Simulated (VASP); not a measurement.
VASP runs on CuCl (zinc blende) share one base input (PBE GGA, plane waves, VASP's PBE PAW potentials (set 64)) and change the settings named in each case.

INCAR:
```
GGA = PE   # PBE
ISIF = 2   # forces and stress, cell fixed
ENCUT = 400
LCHARG = .FALSE.
PREC = Accurate
SYSTEM = CuCl
NELM = 100   # most electronic steps
LWAVE = .FALSE.
ISMEAR = 0
ALGO = Normal   # blocked Davidson
LMAXMIX = 4   # l cut-off of mixed one-centre charges
LREAL = .FALSE.
SIGMA = 0.05
EDIFF = 1E-6   # SCF stop (eV)
LASPH = .TRUE.   # aspherical one-centre terms
```

### KPOINTS
```
K-points
0
G
  8 8 8
```

### POSCAR
```
CuCl
1.0
  0.0000000000   2.7050000000   2.7050000000
  2.7050000000   0.0000000000   2.7050000000
  2.7050000000   2.7050000000   0.0000000000
Cu Cl
1 1
direct
  0.0000000000   0.0000000000   0.0000000000
  0.2500000000   0.2500000000   0.2500000000
```

POTCAR, in this order: Cu Cl (PBE.64 set). Program: vasp_std.

```tsv
change	E(σ→0) (eV/atom)	pressure (GPa)	gap on the mesh (eV)
base run	-3.1709	0.22	0.54
LDAU = .TRUE., LDAUJ = 0 0, LDAUL = 2 -1, LDAUTYPE = 2, LDAUU = 1.0 0	-3.0351	0.32	0.76
LDAU = .TRUE., LDAUJ = 0 0, LDAUL = 2 -1, LDAUTYPE = 2, LDAUU = 2.0 0	-2.9060	0.34	0.98
LDAU = .TRUE., LDAUJ = 0 0, LDAUL = 2 -1, LDAUTYPE = 2, LDAUU = 3.0 0	-2.7836	0.46	1.20
LDAU = .TRUE., LDAUJ = 0 0, LDAUL = 2 -1, LDAUTYPE = 2, LDAUU = 4.0 0	-2.6677	0.53	1.42
LDAU = .TRUE., LDAUJ = 0 0, LDAUL = 2 -1, LDAUTYPE = 2, LDAUU = 5.0 0	-2.5585	0.54	1.65
LDAU = .TRUE., LDAUJ = 0 0, LDAUL = 2 -1, LDAUTYPE = 2, LDAUU = 6.0 0	-2.4558	0.53	[?]
LDAU = .TRUE., LDAUJ = 0 0, LDAUL = 2 -1, LDAUTYPE = 2, LDAUU = 8.0 0	-2.2699	0.52	2.30
LDAU = .TRUE., LDAUJ = 0 0, LDAUL = 2 -1, LDAUTYPE = 2, LDAUU = 5.0 0, LMAXMIX = 2	-2.5585	0.54	1.65
```

Problem. Some entries are withheld; supply them.

Solution. 
- LDAU = .TRUE., LDAUJ = 0 0, LDAUL = 2 -1, LDAUTYPE = 2, LDAUU = 6.0 0, gap on the mesh (eV): 1.87

Energies of different potentials or functionals have different zeros.  The base run's pressure lies -0.34 GPa from that at 775 eV (Pulay error).

Left out are runs that ran out of time, are held back, or changed the cell or the kind of run, fixed moments of cells without a moment, rows past the twelfth, gaps on odd meshes, pressures of charged cells and columns that move by less than the noise.

The compound is CuCl in the zinc blende structure. The cell was not relaxed at this level.
